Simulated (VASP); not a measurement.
Computed with PBE GGA, VASP's PBE PAW potentials (set 64) (plane waves; VASP).

The input files of a VASP run:

**KPOINTS**
```
Automatic mesh
0
Gamma
4 4 1
0 0 0
```

INCAR:
```
# general
SYSTEM  = Ge(100) with 2 SiH3 and H
PREC    = Normal
ENCUT   = 450   # plane-wave cut-off (eV)
LREAL   = Auto
LASPH   = T   # aspherical one-centre terms
SYMPREC = 1E-4

# electronic loop
EDIFF   = 1E-6   # SCF stop (eV)
NELM    = 100
NELMIN  = 4
ALGO    = Normal
LMAXMIX = 4   # l cut-off of mixed one-centre charges

# smearing
ISMEAR  = 0   # Gaussian
SIGMA   = 0.05

# functional
GGA     = PE   # PBE

# output
LWAVE   = F
LCHARG  = F
LORBIT  = 11
LVHAR   = T

# other
LDIPOL  = T
IDIPOL  = 3
DIPOL   = 0.5 0.5 0.5
```

### POSCAR
```
Ge(100) with 2 SiH3 and H
1.0
  8.1458700000   0.0000000000   0.0000000000
  0.0000000000   8.1458700000   0.0000000000
  0.0000000000   0.0000000000  28.8606000000
Ge H Si
32 16 2
Direct
  0.0001068466   0.9997243261   0.2932594243
  0.2502013617   0.9997750080   0.3419574769
  0.2500186590   0.2437357777   0.3940329009
  0.0000682624   0.2434907704   0.4440546072
  0.0000836445   0.0005074808   0.4978037673
  0.2498556678   0.0021957720   0.5492839422
  0.2488177495   0.2684016368   0.5941971956
  0.0000947217   0.3483528245   0.6393643129
  0.0009100350   0.4995192060   0.2978003029
  0.2513843996   0.4994788913   0.3463905755
  0.2503467403   0.7560969441   0.3939582819
  0.9999875258   0.7580087032   0.4438022238
  0.9992397968   0.5012489764   0.4898885764
  0.2484532593   0.5021048804   0.5387138909
  0.2489517192   0.7364369983   0.5941938702
  0.0000037042   0.6596007881   0.6397524214
  0.5000714340   0.9996096356   0.2932644150
  0.7499566085   0.0005127714   0.3419476381
  0.7500584746   0.2441444157   0.3941153416
  0.4997818039   0.2448591379   0.4441343411
  0.4999693091   0.0015887860   0.4978292684
  0.7502700042   0.0025344934   0.5492476108
  0.7510957159   0.2686034499   0.5942186098
  0.4998769204   0.3469462592   0.6381385155
  0.5010387925   0.4993159778   0.2977063251
  0.7510893677   0.5001558785   0.3464293578
  0.7498303080   0.7567075357   0.3939636946
  0.4999836969   0.7586003489   0.4441027225
  0.4991719340   0.5019715664   0.4904091730
  0.7501105645   0.5024630338   0.5386749367
  0.7513468972   0.7368631213   0.5941971257
  0.5001594933   0.6577280314   0.6380267324
  0.0001768814   0.1492571177   0.2599275006
  0.9997718770   0.8483807436   0.2605467692
  0.0006099577   0.6497957087   0.2648153297
  0.9998152767   0.3482367208   0.2652486999
  0.4998452789   0.1494448664   0.2599682949
  0.5003366503   0.8485728882   0.2604545000
  0.5003777782   0.6492112449   0.2646459428
  0.5010694520   0.3485527058   0.2648001039
  0.8516356633   0.3199293823   0.7435191814
  0.9966930778   0.0754514205   0.7193083009
  0.1516088041   0.3145253090   0.7429270837
  0.8478161855   0.8340300259   0.7319957527
  0.0009571820   0.5885202234   0.7500285760
  0.1483559180   0.8372216093   0.7318936287
  0.4997254996   0.2802247315   0.6890535176
  0.5001277516   0.7236495608   0.6890321647
  0.9999807252   0.2579193932   0.7186263308
  0.9991286224   0.7390549210   0.7205327438
```

POTCAR, in this order: Ge H Si (PBE.64 set). Program: vasp_std. Read from the step before: WAVECAR.

The resulting files:

OSZICAR:
```
       N       E                     dE             d eps       ncg     rms          rms(c)
DAV:   1    -0.204729664541E+03   -0.20473E+03   -0.28308E-07  1658   0.147E-03    0.258E-04
DAV:   2    -0.204729664546E+03   -0.50259E-08   -0.75572E-08  1272   0.977E-04    0.166E-04
DAV:   3    -0.204729664549E+03   -0.27130E-08   -0.32480E-08  1188   0.490E-04    0.125E-04
DAV:   4    -0.204729664549E+03    0.42292E-09   -0.13345E-08  1182   0.280E-04
   1 F= -.20472966E+03 E0= -.20472966E+03  d E =-.398163E-14
```

OUTCAR:
```
------------------------ aborting loop because EDIFF is reached ----------------------------------------
  FORCE on cell =-STRESS in cart. coord.  units (eV):
  Direction    XX          YY          ZZ          XY          YZ          ZX
  --------------------------------------------------------------------------------------
  Total        1.7184805      7.3330555     -0.1623755      0.0519752     -0.5893110      0.0100727
  in kB        1.4377219      6.1350096     -0.1358472      0.0434837     -0.4930317      0.0084271
  external PRESSURE =       2.4789614 kB  Pullay stress =       0.0000000 kB
  volume of cell :     1915.05
      direct lattice vectors                 reciprocal lattice vectors
     8.145870000  0.000000000  0.000000000     0.122761596  0.000000000  0.000000000
     0.000000000  8.145870000  0.000000000     0.000000000  0.122761596  0.000000000
     0.000000000  0.000000000 28.860600000     0.000000000  0.000000000  0.034649314
 POSITION                                       TOTAL-FORCE (eV/Angst)
 -----------------------------------------------------------------------------------
      0.00087      8.14362      8.46364        -0.000875      0.001039      0.019766
      2.03811      8.14404      9.86910         0.003859      0.001040      0.001048
      2.03662      1.98544     11.37203        -0.002724     -0.003583      0.011278
      0.00056      1.98344     12.81568         0.000559     -0.006850     -0.003403
      0.00068      0.00413     14.36692         0.002133      0.005818     -0.000200
      2.03529      0.01789     15.85266        -0.003018      0.004271     -0.021074
      2.02684      2.18636     17.14889        -0.003616     -0.003419      0.005791
      0.00077      2.83764     18.45244        -0.015433     -0.001626      0.003626
      0.00741      4.06902      8.59470         0.004213      0.016353      0.014314
      2.04774      4.06869      9.99704        -0.005662      0.006437      0.000756
      2.03929      6.15907     11.36987        -0.001434     -0.005365     -0.001597
      8.14577      6.17464     12.80840         0.001716     -0.008216     -0.000116
      8.13968      4.08311     14.13848         0.007825      0.003617      0.007029
      2.02387      4.09008     15.54761        -0.011835      0.002011     -0.010275
      2.02793      5.99892     17.14879        -0.003143      0.007255      0.012831
      0.00003      5.37302     18.46364         0.003585      0.003926     -0.010173
      4.07352      8.14269      8.46379         0.000430      0.038526     -0.038914
      6.10905      0.00418      9.86881         0.007926      0.008517     -0.004076
      6.10988      1.98877     11.37441        -0.009187      0.014138      0.008701
      4.07116      1.99459     12.81798         0.016005      0.004986     -0.021948
      4.07268      0.01294     14.36765         0.002755      0.009533      0.012897
      6.11160      0.02065     15.85162        -0.007188      0.002748     -0.010039
      6.11833      2.18801     17.14951         0.005790      0.005348     -0.009128
      4.07193      2.82618     18.41706        -0.000332      0.007296     -0.000719
      4.08140      4.06736      8.59198         0.010422     -0.035750     -0.009289
      6.11828      4.07420      9.99816         0.006271      0.004701      0.013995
      6.10802      6.16404     11.37003         0.011681     -0.003385     -0.003555
      4.07280      6.17946     12.81707        -0.000133     -0.006154     -0.002449
      4.06619      4.08900     14.15350         0.002486     -0.001090      0.010318
      6.11030      4.09300     15.54648        -0.001811      0.002559     -0.014864
      6.12037      6.00239     17.14889        -0.012688      0.003687     -0.005483
      4.07423      5.35777     18.41383        -0.002507     -0.001470      0.014807
      0.00144      1.21583      7.50166         0.000492      0.002095     -0.004531
      8.14401      6.91080      7.51954        -0.001467      0.000680      0.003346
      0.00497      5.29315      7.64273         0.001844     -0.008604     -0.003249
      8.14437      2.83669      7.65524         0.002809     -0.011675     -0.008481
      4.07167      1.21736      7.50284        -0.002621     -0.013487      0.008451
      4.07568      6.91236      7.51687        -0.001331     -0.004935      0.004583
      4.07601      5.28839      7.63784        -0.000637      0.019771     -0.002800
      4.08165      2.83927      7.64229        -0.000799      0.008471      0.028521
      6.93731      2.60610     21.45841         0.003413     -0.011131     -0.002456
      8.11893      0.61462     20.75967        -0.003507     -0.002055     -0.009317
      1.23499      2.56208     21.44132         0.000503     -0.001360      0.007226
      6.90620      6.79390     21.12584        -0.004526     -0.010788      0.001027
      0.00780      4.79401     21.64627         0.000962     -0.005282      0.005270
      1.20849      6.81990     21.12289         0.013781     -0.004896      0.006510
      4.07070      2.28267     19.88650        -0.000462     -0.000166     -0.001485
      4.07398      5.89476     19.88588        -0.003145     -0.000558     -0.000989
      8.14571      2.10098     20.73999        -0.011598     -0.005869     -0.005520
      8.13877      6.02025     20.79501         0.000221     -0.027109      0.004038
 -----------------------------------------------------------------------------------
    total drift:                                0.038001      0.173093      0.147291
  FREE ENERGIE OF THE ION-ELECTRON SYSTEM (eV)
  ---------------------------------------------------
  free  energy   TOTEN  =      -204.7296645485 eV

  energy  without entropy=     -204.7296645485  energy(sigma->0) =     -204.72966455

 total charge

# of ion       s       p       d       tot
------------------------------------------
    1        1.103   1.362   0.081   2.545
    2        1.121   1.239   0.054   2.415
    3        1.129   1.211   0.055   2.396
    4        1.132   1.207   0.054   2.394
    5        1.136   1.183   0.051   2.370
    6        1.137   1.164   0.052   2.352
    7        1.129   1.207   0.053   2.390
    8        1.120   1.247   0.054   2.421
    9        1.102   1.371   0.081   2.553
   10        1.122   1.234   0.053   2.410
   11        1.129   1.211   0.055   2.395
   12        1.132   1.208   0.055   2.395
   13        1.129   1.232   0.058   2.419
   14        1.131   1.234   0.057   2.422
   15        1.130   1.206   0.054   2.389
   16        1.119   1.243   0.052   2.415
   17        1.103   1.362   0.081   2.546
   18        1.121   1.239   0.054   2.414
   19        1.129   1.211   0.055   2.395
   20        1.133   1.205   0.054   2.392
   21        1.136   1.182   0.051   2.369
   22        1.137   1.163   0.052   2.352
   23        1.130   1.207   0.053   2.389
   24        1.108   1.269   0.065   2.443
   25        1.102   1.370   0.081   2.553
   26        1.122   1.234   0.053   2.410
   27        1.129   1.211   0.055   2.395
   28        1.133   1.206   0.054   2.393
   29        1.130   1.229   0.057   2.417
   30        1.131   1.233   0.057   2.421
   31        1.130   1.205   0.053   2.389
   32        1.108   1.270   0.065   2.443
   33        0.537   0.013   0.000   0.551
   34        0.537   0.014   0.000   0.551
...
```
(Selected blocks of OUTCAR.)

File OUTCAR:
```
 val. band max:       -1.3374203103   @ k =   0.0000   0.2500   0.0000

 cond. band min:      -0.6195299389   @ k =   0.0000   0.0000   0.0000


 Fermi energy:        -1.0745474086

 k-point     1 :       0.0000    0.0000    0.0000
  band No.  band energies     occupation
      1     -13.0843      2.00000
      2     -12.6596      2.00000
      3     -11.9060      2.00000
      4     -11.4913      2.00000
      5     -11.3901      2.00000
      6     -11.3666      2.00000
      7     -11.3646      2.00000
      8     -11.3363      2.00000
      9     -11.3006      2.00000
     10     -11.0731      2.00000
     11     -11.0670      2.00000
     12     -10.7451      2.00000
     13     -10.6806      2.00000
     14      -9.9238      2.00000
     15      -9.9041      2.00000
     16      -9.8571      2.00000
     17      -9.5182      2.00000
     18      -9.5054      2.00000
     19      -9.4993      2.00000
     20      -9.4928      2.00000
     21      -9.4753      2.00000
     22      -9.3672      2.00000
     23      -9.2284      2.00000
     24      -8.5965      2.00000
     25      -8.1133      2.00000
     26      -8.0100      2.00000
     27      -7.8977      2.00000
     28      -7.8284      2.00000
     29      -7.7829      2.00000
     30      -7.5973      2.00000
     31      -7.5349      2.00000
     32      -6.9738      2.00000
     33      -6.5642      2.00000
     34      -6.4335      2.00000
     35      -6.2772      2.00000
     36      -5.9933      2.00000
     37      -5.4779      2.00000
     38      -5.3527      2.00000
     39      -5.2492      2.00000
     40      -5.0726      2.00000
     41      -4.4727      2.00000
     42      -4.3745      2.00000
     43      -4.3586      2.00000
     44      -4.3242      2.00000
     45      -4.3116      2.00000
     46      -4.2234      2.00000
     47      -4.0894      2.00000
     48      -4.0599      2.00000
     49      -4.0544      2.00000
     50      -4.0015      2.00000
     51      -3.8256      2.00000
...
```

This is a single-point run at fixed atoms, and its electronic loop converged. The geometry is not fully relaxed: the largest force is 0.055 eV/Å.

The cell is a thin slab with vacuum, built from Ge (diamond).
